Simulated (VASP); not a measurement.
Input:

```
Sr
1.0
    0.00000     3.07308     3.12011
    3.08703     0.00000     3.12011
    3.08703     3.07308     0.00000
Sr
1
Direct
  0.00000   0.00000   0.00000
```

All values below come from PBE GGA, VASP's PBE PAW potentials (set 64) (plane waves; VASP 6.6.1). Run with 400 eV cut-off, 9×9×9 Γ-centred mesh, first-order Methfessel-Paxton smearing of 0.10 eV, potentials Sr_sv.

Question: Predict the energy per atom (σ→0), band gap (on the k-mesh) with the smallest direct gap where there is one.

Answer: 
```yaml
band gap (on the k-mesh): none (metal, semimetal or under 0.01 eV)
energy per atom (σ→0): -156.4 kJ/mol of atoms
```

The absolute energy has meaning only against runs of the same code, potentials and settings.

The compound is Sr in the fcc structure. The cell was not relaxed at this level, and the lattice is slightly strained from cubic to orthorhombic (Fmmm).
